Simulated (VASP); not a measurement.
Method: LDA (Ceperley-Alder, Perdew-Zunger), VASP's LDA PAW potentials (set 64) (plane waves; VASP).

A VASP calculation is set up with these files.

**KPOINTS**
```
k-points along high-symmetry lines
15
Line-mode
Reciprocal
  0.000000   0.000000   0.000000 ! GAMMA
  0.500000   0.000000   0.500000 ! X

  0.500000   0.000000   0.500000 ! X
  0.625000   0.250000   0.625000 ! U

  0.375000   0.375000   0.750000 ! K
  0.000000   0.000000   0.000000 ! GAMMA

  0.000000   0.000000   0.000000 ! GAMMA
  0.500000   0.500000   0.500000 ! L

  0.500000   0.500000   0.500000 ! L
  0.500000   0.250000   0.750000 ! W

  0.500000   0.250000   0.750000 ! W
  0.500000   0.000000   0.500000 ! X
```

### POSCAR
```
Rb2Te
1.0
  0.0000000000   4.1413630575   4.1413630575
  4.1413630575   0.0000000000   4.1413630575
  4.1413630575   4.1413630575   0.0000000000
Rb Te
2 1
direct
  0.2500000000   0.2500000000   0.2500000000
  0.7500000000   0.7500000000   0.7500000000
  0.0000000000   0.0000000000   0.0000000000
```

INCAR:
```
SYSTEM = Rb2Te
PREC = Accurate; ENCUT = 400; LREAL = .FALSE.
LASPH = .TRUE.; ICHARG = 11
EDIFF = 1E-7; NELM = 100; ALGO = Normal
LMAXMIX = 4
ISMEAR = 0; SIGMA = 0.05
LWAVE = .FALSE.; LCHARG = .FALSE.; LORBIT = 11
```

POTCAR, in this order: Rb_sv Te (LDA.64 set). Program: vasp_std. Read from the step before: CHGCAR.

Output of the run:

OSZICAR:
```
       N       E                     dE             d eps       ncg     rms          rms(c)
DAV:   1     0.123403306497E+03    0.12340E+03   -0.88134E+03  2880   0.981E+02
DAV:   2     0.232261293704E+01   -0.12108E+03   -0.11970E+03  3360   0.213E+02
DAV:   3    -0.851201979082E+01   -0.10835E+02   -0.10779E+02  5040   0.611E+01
DAV:   4    -0.892420419440E+01   -0.41218E+00   -0.41212E+00  4248   0.976E+00
DAV:   5    -0.893321485522E+01   -0.90107E-02   -0.90105E-02  4536   0.125E+00
DAV:   6    -0.893347744305E+01   -0.26259E-03   -0.26259E-03  4232   0.153E-01
DAV:   7    -0.893348008349E+01   -0.26404E-05   -0.26404E-05  4576   0.185E-02
DAV:   8    -0.893348013849E+01   -0.55009E-07   -0.54999E-07  4256   0.243E-03
   1 F= -.89334801E+01 E0= -.89334801E+01  d E =-.117777E-10
```

### OUTCAR
```
 val. band max:        0.0788589636   @ k =   0.5000   0.0000   0.5000

 cond. band min:       1.8898837411   @ k =   0.0000   0.0000   0.0000



 k-point     1 :       0.0000    0.0000    0.0000
  band No.  band energies     occupation
      1     -26.0930      2.00000
      2     -26.0351      2.00000
      3     -10.3948      2.00000
      4     -10.3948      2.00000
      5     -10.3948      2.00000
      6     -10.1510      2.00000
      7     -10.1510      2.00000
      8     -10.1510      2.00000
      9      -8.6131      2.00000
     10      -0.2339      2.00000
     11      -0.2339      2.00000
     12      -0.2339      2.00000
     13       1.8899      0.00000
     14       4.2819      0.00000
     15       4.2819      0.00000
     16       6.5553      0.00000

 k-point     2 :       0.0357    0.0000    0.0357
  band No.  band energies     occupation
      1     -26.0928      2.00000
      2     -26.0353      2.00000
      3     -10.3957      2.00000
      4     -10.3957      2.00000
      5     -10.3910      2.00000
      6     -10.1596      2.00000
      7     -10.1505      2.00000
      8     -10.1505      2.00000
      9      -8.6068      2.00000
     10      -0.2514      2.00000
     11      -0.2298      2.00000
     12      -0.2298      2.00000
     13       1.9297      0.00000
     14       4.2801      0.00000
     15       4.2905      0.00000
     16       6.5299      0.00000

 k-point     3 :       0.0714    0.0000    0.0714
  band No.  band energies     occupation
      1     -26.0920      2.00000
      2     -26.0360      2.00000
      3     -10.3984      2.00000
      4     -10.3984      2.00000
      5     -10.3797      2.00000
      6     -10.1846      2.00000
      7     -10.1489      2.00000
      8     -10.1489      2.00000
      9      -8.5887      2.00000
     10      -0.2996      2.00000
     11      -0.2178      2.00000
     12      -0.2178      2.00000
     13       2.0446      0.00000
     14       4.2713      0.00000
...
```

The density is held fixed in this step, so its total energy and stress have no physical meaning. Unless said otherwise, spin-orbit coupling is left out, though it shifts the bands of the heavy elements here.

The structure comes from a computed database's Rb2Te entry (Fm-3m); how it stands against other phases isn't given here. It was relaxed first, which changed the volume by -9 %.
